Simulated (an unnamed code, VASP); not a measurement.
**Ta2S2N (Ta2NS2 MXene monolayer): VASP beside the unnamed code**

Aim: how closely do two programs agree when they are given the same cell, functional and k mesh? Of the first pair: The structure shown is the start of the unnamed-code relaxation below; VASP solves that cell, so the two are compared at the walk's first step.

Calculated with the unnamed code; plane waves, with VASP 6.6.1 beside it; PBE with D3(BJ).

## (1) Starting point

The cell holds 5 atoms: 2 S, 2 Ta and 1 N. Cell: a = 3.155 Å, b = 3.155 Å, c = 43.244 Å, α = 90.0°, β = 90.0°, γ = 120.0°. Vacuum lies along c.

## (2) the unnamed code: relaxation, PBE with D3(BJ)

The unnamed code runs on its default PAW (the set named soft_2) files.

The two programs are compared at the cell with which this relaxation starts, whose forces are those of its first step.

The input, input.yaml:

```yaml
crystal:
  lattice:
    - [3.15458, 0.0, 0.0]
    - [-1.57729, 2.7319464183, 0.0]
    - [0.0, 0.0, 43.2441631042]
  atoms:
    - { symbol: S, position: [0.3333333333, 0.6666666667, 0.4289596253] }
    - { symbol: Ta, position: [0.6666666667, 0.3333333333, 0.471216619], spin: 1.0 }
    - { symbol: "N", position: [0.0, 0.0, 0.5] }
    - { symbol: Ta, position: [0.3333333333, 0.6666666667, 0.528783381], spin: 1.0 }
    - { symbol: S, position: [0.6666666667, 0.3333333333, 0.5710403747] }
  periodic: [true, true, false]
magnetization:
  spin_polarized: true
kpoints:
  mp_grid: { grid: [12, 12, 1] }
hamiltonian:
  xc: pbe
  dispersion: d3bj
scf:
  occupations: { method: fermi_dirac, width: 0.05 }
  convergence: { dr2_threshold: 1.0e-09 }
relax:
  f_tol: 0.004
  max_steps: 90
  cell: {}
output:
  write_potential: true
  write_density: true
  volumetric_format: npy
```

On the command line:

```console
$ dft run input.yaml --threads 4 --pin off --max-ram 12288MiB --backend cpu --events-out ev --progress --plain --runs-dir out
```

Numbers of over 12 decimals in the logs are rounded to 6 here.

The program printed:

```text
Warning: relax.cell: scf.convergence.dr2_threshold = 1e-9 eV is looser than the 1.91839896452e-10 eV advised for a relaxation that steers and ends on the stress (1e-10 eV for each atom of the cell: 5, times the square of relax.cell.stress_2d_tol = 0.05 N/m over 16.1 Å (the atoms' height at the walk's start and 5 Å past either face), 3.097e-2 GPa, over a crystal's default 0.05). What an SCF threshold leaves in a stress goes as its square root, and in the free energy as the threshold itself, and one threshold admits the most on a small cell: [figures from the program's tests cut] Set scf.convergence.dr2_threshold to 1.91839896452e-10 eV or tighter. [rest of the remark cut]
Engine: dft, aarch64-unknown-linux-gnu
Pseudopotentials: kind: paw
Pseudopotential: S, paw, valence charge 6, recommended cutoff 420 eV (normal), S.paw
Pseudopotential: Ta, paw, valence charge 13, recommended cutoff 420 eV (normal), Ta.paw
Pseudopotential: N, paw, valence charge 5, recommended cutoff 420 eV (normal), N.paw
Functional definition: PBE
  parameter kappa = 0.804
  parameter beta = 0.066725
  exchange = pbe_x(kappa = kappa, mu = beta*pi^2/3)
  correlation = pbe_c(beta = beta)
Crystal: 5 atoms, lattice volume = 372.684 Å³
Basis set: ecut = 420 eV, 7189 PW (Γ), exchange–correlation on 48×48×600 points (8 copies of the dense FFT grid, shifted against one another)
Bands: 28, of which v1, the nominal top of the filled ones, is band 22 counted from 1 (21 counted from 0)
Symmetry: 12 space group operations
Space group: P-3m1 (ITA 164), of the structure as read, at distance tolerance 7.2e-5 Å
Magnetic group: BNS 164.85 (UNI 1315), of the structure as read, at distance tolerance 7.2e-5 Å
k-points: 19 of 144
Non-local potential: S, projectors of the file, l = 0: 2, l = 1: 2, l = 2: 2
Non-local potential: Ta, projectors of the file, l = 0: 3, l = 1: 2, l = 2: 2, l = 3: 1
Non-local potential: N, projectors of the file, l = 0: 2, l = 1: 2, l = 2: 1
PAW form: soft (Blöchl's): semilocal exchange-correlation on the pseudo side does not see the compensation charge
PAW one-centre angular grid: S, 110 points (default); XC on 64 Gauss nodes
PAW one-centre angular grid: Ta, 590 points (default); XC on 64 Gauss nodes
PAW one-centre angular grid: N, 110 points (default); XC on 64 Gauss nodes
Initial density: superposition of atomic densities (neutral atoms: chi_scale 0, normalization atom)
Starting moments: Σ|m| = 2 μB on 2 of 5 sites
Initial wavefunctions: pseudopotential atomic-orbital guess
Functional: x = pbe(κ = 0.804, μ = 0.219515), c = pbe(β = 0.066725)
SCF iter   1: F=—  HF=-22060.555207 eV  |F-HF|=—  |Δ(HF+E_count)|=         —  Δρ=2.25e-2 (↑2.25e-2 ↓1.92e-2)  dr2=7.93e0  dr2_m=1.26e-1  M=0.713 μB ∫|m|=0.878 μB  β_m=0.30  ethr=3.10e-3  ⟨swp⟩=13.8  Hψ=8367  notcnv=0
Mixer restart at iter 1: flushing history
preconditioner: auto → LDOS  [metal: Δε(μ)=0.067 eV  Ē_g=9.483 eV  σ=0.050 eV  W_gap=0.32  n_scr=26 (ndim 8)  ℏωp=10.0 eV  f_vac=0.766  D(μ)=2.53/eV (n_scr^D=14)]
spin=Collinear: LDOS preconditioning applied to the charge; magnetization (m = ρ↑ − ρ↓) channel mixes plain (no charge-response kernel on spin).
SCF iter   2: F=—  HF=-22059.380122 eV  |F-HF|=—  |Δ(HF+E_count)|=    1.18e0  Δρ=1.54e-2 (↑1.54e-2 ↓1.29e-2)  dr2=3.67e0  dr2_m=8.10e-2  M=0.554 μB ∫|m|=0.737 μB  β_m=0.58  ethr=3.10e-3  ⟨swp⟩=3.0  Hψ=2261  notcnv=0  defer=36
SCF iter   3: F=—  HF=-22058.650404 eV  |F-HF|=—  |Δ(HF+E_count)|=   7.30e-1  Δρ=2.55e-3 (↑2.53e-3 ↓2.55e-3)  dr2=5.43e-2  dr2_m=8.15e-3  M=0.229 μB ∫|m|=0.363 μB  β_m=0.61  ethr=3.10e-3  ⟨swp⟩=5.1  Hψ=2946  notcnv=0  defer=36
SCF iter   4: F=—  HF=-22058.696132 eV  |F-HF|=—  |Δ(HF+E_count)|=         —  Δρ=1.84e-3 (↑1.84e-3 ↓1.56e-3)  dr2=4.86e-3  dr2_m=7.86e-3  M=0.071 μB ∫|m|=0.148 μB  β_m=0.61  ethr=1.26e-4  ⟨swp⟩=4.3  Hψ=2810  notcnv=0  defer=24
SCF iter   5: F=—  HF=-22058.700114 eV  |F-HF|=—  |Δ(HF+E_count)|=   3.98e-3  Δρ=8.19e-4 (↑8.19e-4 ↓7.35e-4)  dr2=4.70e-4  dr2_m=1.92e-3  M=0.038 μB ∫|m|=0.084 μB  β_m=0.81  ethr=1.13e-5  ⟨swp⟩=3.5  Hψ=2450  notcnv=0  defer=24
SCF iter   6: F=—  HF=-22058.701619 eV  |F-HF|=—  |Δ(HF+E_count)|=   1.50e-3  Δρ=1.84e-4 (↑1.24e-4 ↓1.84e-4)  dr2=9.01e-5  dr2_m=7.00e-5  M=0.007 μB ∫|m|=0.020 μB  β_m=0.83  ethr=1.09e-6  ⟨swp⟩=3.6  Hψ=2581  notcnv=0  defer=24
[...]
eigensolver tolerance schedule: the retry pair's looser diagonalisation over-reported the residual by 2543.69 of it (diagonalisation noise at 0.23 of the residual, at the tolerance the schedule requests for it); recorded, not acted on — ethr = c·dr2/N_el stays at c = 1.0e-1
preconditioner: auto → Resta (q_TF=auto, 1.878 Å⁻¹)  ε∞=2.1  [insulator: Δε(μ)=0.179 eV  Ē_g=9.003 eV  σ=0.050 eV  W_gap=0.61  n_scr=24 (ndim 8)  ℏωp=9.6 eV  f_vac=0.787  D(μ)=1.11/eV (n_scr^D=8)  ε∞_Penn≈2.1  vacuum switching on, ρ_ref=5.9e-3 e/Å³]
spin=Collinear: Resta preconditioning applied to the charge; magnetization (m = ρ↑ − ρ↓) channel mixes plain (no charge-response kernel on spin).
SCF iter   2: F=—  HF=-22059.503705 eV  |F-HF|=—  |Δ(HF+E_count)|=   1.67e-4  Δρ=3.59e-6 (↑3.59e-6 ↓3.59e-6)  dr2=7.18e-9  dr2_m=5.97e-13  M=-0.000 μB ∫|m|=0.000 μB  β_m=0.61  ethr=8.88e-11  ⟨swp⟩=5.7  Hψ=3970  notcnv=0
SCF iter   3: F=—  HF=-22059.503803 eV  |F-HF|=—  |Δ(HF+E_count)|=   9.76e-5  Δρ=8.21e-7 (↑8.17e-7 ↓8.21e-7)  dr2=1.08e-8  dr2_m=9.94e-14  M=-0.000 μB ∫|m|=0.000 μB  β_m=0.47  ethr=1.67e-11  ⟨swp⟩=4.9  Hψ=2616  notcnv=0
SCF iter   4: F=—  HF=-22059.503813 eV  |F-HF|=—  |Δ(HF+E_count)|=   9.84e-6  Δρ=1.41e-7 (↑1.41e-7 ↓1.41e-7)  dr2=2.02e-10  dr2_m=5.46e-14  M=-0.000 μB ∫|m|=0.000 μB  β_m=0.49  ethr=1.67e-11  ⟨swp⟩=3.1  Hψ=1646  notcnv=0
SCF iter   5: F=-22059.503814 eV  HF=-22059.503814 eV  |F-HF|=1.58e-7  |Δ(HF+E_count)|=   9.98e-7  Δρ=5.40e-8 (↑5.40e-8 ↓5.12e-8)  dr2=4.26e-11  dr2_m=2.32e-14  M=-0.000 μB ∫|m|=0.000 μB  ethr=1.00e-12  ⟨swp⟩=14.1  Hψ=9736  notcnv=0
the starting moments were not kept: the SCF closed with an absolute magnetisation of 2.1e-7 μB, where they sum to 2 μB in size (2 sites). That is at most 0.1 of that sum. Measured as dr2_m measures the in/out step, that magnetisation stands 6.0e-15 eV from none, at or under the dr2_threshold of 1.0e-9 eV: it is no larger than a step whose dr2_m would equal this threshold.
SCF 9 converged in 5 iterations: F = -22059.503814 eV  dr2 = 4.26e-11
relax step   9: F+E_penalty+E_count = -22059.50381380 eV  Δ(F+E_penalty+E_count) = -1.069e-4 eV  max|allowed force component| = 3.867e-3 eV/Å  Δτ_max = 0.0000 Å  P = -0.002 N/m  Ω = 403.807 Å³  fix = [c, alpha, beta]  reactions: c -0.000 N/m  stress off target by 1.90e-3 N/m on what of the cell is left free  SCF on the basis re-selected at this cell (its energy is not comparable with the rows above)  (5 SCF iters)
basis re-selected at this cell: Δ(F+E_penalty+E_count) = -1.069e-4 eV, ΔP = +0.001 N/m vs the last step (what re-selecting the basis moved, of the pressure what is left beyond the Pulay correction that the steps carried, after the strain that the cell walked since its last selection, with what the two solves' SCF thresholds leave and, on support functions, any second-order correction that the steps lacked; it is no m [...]
WARN: The output density's exchange-correlation potential varies sharply where the density is thin. Do not read a vacuum level from v_tot or v_xc, or from such a field of the output density. On a cell that repeats whose density bears no net charge and no dipole along the vacuum's axis use v_es (v_loc + v_h of the components); under efield.dipole_correction with no amplitude use v_es + v_field, which holds any externa [...]
SCF converged after 5 iterations
Magnetization: -0.0000 μB (21.5000 up, 21.5000 down)
Absolute magnetization: 0.0000 μB (∫|ρ↑−ρ↓|, with the PAW one-centre terms)
Spin contamination: 0.0000 ħ² per cell (⟨S²⟩ above its minimum at these occupations)
Per-site moments (μB) at R_I (Å): [(1.5819820415344403e-8, 1.020684), (-2.2367696496763553e-8, 0.912191), (5.370060141762329e-8, 0.912191), (-2.236769651444507e-8, 0.912191), (1.5819820387354514e-8, 1.020684)]
Free energy (F): -22059.503814 eV
Harris-Foulkes:  -22059.503814 eV  (|F-HF|=1.58e-7)
Internal energy: -22059.494337 eV  (E = F + TS)
E sigma→0 (E₀):  -22059.499075 eV
Entropy (-TS):   -0.009477 eV (-1.895 meV/atom)
Fermi energy:    -5.047212 eV
--- Per-component energies (eV) ---
  E_band       = -1100.077805
  E_kinetic    = 1080.877105
  E_local      = -158976.658301  (includes V_loc(G=0)·N_el)
  E_nonlocal   = 131.470010
  E_hartree    = 78791.261087
  E_xc         = -693.685441
  E_vxc        = -662.678882  (∫ρ·V_xc dr)
  E_paw        = -18121.461757  (= ΣΔE_a)
  E_vpaw       = -255.611895  (= ΣTr[D̂ρ^β])
  E_aug_tail   = 0.000390  (compensation charges beyond the density's cutoff)
  E_ewald      = 75730.428027
  E_disp       = -1.725456  (pairwise vdW)
  E_smearing   = -0.009477  (= −TS)
  E_closure    = 0.000000  (closes the sum)
  Σ components = -22059.503814   (vs F -22059.503814, Δ=0.00e0)
--- Forces (eV/Å), atoms counted from 1 ---
  atom   1  S     -0.00000000     0.00000000    -0.00291566
  atom   2  Ta     0.00000000    -0.00000000     0.00386707
  atom   3  N      0.00000000     0.00000000     0.00000000
  atom   4  Ta    -0.00000000     0.00000000    -0.00386707
  atom   5  S      0.00000000    -0.00000000     0.00291566
  max |Σ_I F_I| component: 8.10e-18 eV/Å
--- 2D stress c σ (N/m, compression-positive) ---
       -0.001904       0.000000      -0.000000
        0.000000      -0.001904      -0.000000
       -0.000000      -0.000000      -0.000000
  P = ½ c Tr σ = -0.0019 N/m
--- Band table (eV; the first three rows and the last of 38) ---
  k-point 0 ↑: bands = [... 18 lower, -6.4456, -6.4456, -6.1849, -6.1849, -5.4313, -4.3934, -3.6326, -3.6326, ... 2 higher]
  k-point 1 ↑: bands = [... 18 lower, -7.1947, -6.9693, -6.2017, -5.6734, -5.1880, -4.0960, -3.6418, -3.5065, ... 2 higher]
  k-point 2 ↑: bands = [... 18 lower, -7.4647, -7.3068, -6.7699, -5.2409, -4.7980, -3.8590, -3.2466, -3.0298, ... 2 higher]
  k-point 18 ↓: bands = [... 18 lower, -8.9372, -8.9372, -5.2245, -5.2245, -4.5504, -2.5016, -2.5016, -2.1052, ... 2 higher]
  the weakly bound empty levels are not read free of the cell's end (no_gap_told)
--- Relaxed structure (7 steps of the walk, 7 accepted, 2 SCFs on fresh bases) ---
  F+E_penalty+E_count = -22059.50381380 eV   max|allowed force component| = 3.867e-3 eV/Å   (the final SCF, on the basis selected at the relaxed cell)
  cell:  # Å, volume = 403.8072 Å³
    - [3.283658, 0.0, 0]
    - [-1.641829, 2.843732, 0]
    - [0, 0, 43.2441631042]
  atoms:
    - { symbol: S, position: [0.333333, 0.666667, 0.436904] }
    - { symbol: Ta, position: [0.666667, 0.333333, 0.473674] }
    - { symbol: N, position: [0, 0, 0.500000] }
    - { symbol: Ta, position: [0.333333, 0.666667, 0.526326] }
    - { symbol: S, position: [0.666667, 0.333333, 0.563096] }
```

It took 84 s on 4 threads of Arm Neoverse V2, shared host; peak memory 0.98 GiB.

In the SCF lines HF is the Harris–Foulkes energy and dr2 the Hartree energy of the density residual, in eV; the loop may stop once dr2 is under the threshold and the program's other checks hold. Hψ counts applications of the Hamiltonian.

(Part 1 of 2 ends here.)

[Lines on the potential files, build, host, timing and source positions are cut from VASP's logs without a mark.]

[Logs are printed without paths, hosts, clocks, repeated set-up lines and the standing remarks that a program may print on its own settings, such as how far it seeks lower states.]

[Hosts, paths, dates, database ids (printed as entryN), source tags and the programs' standing remarks are cut or masked in the printed files.]

[VASP runs that did not converge can be left out without a line of their own.]
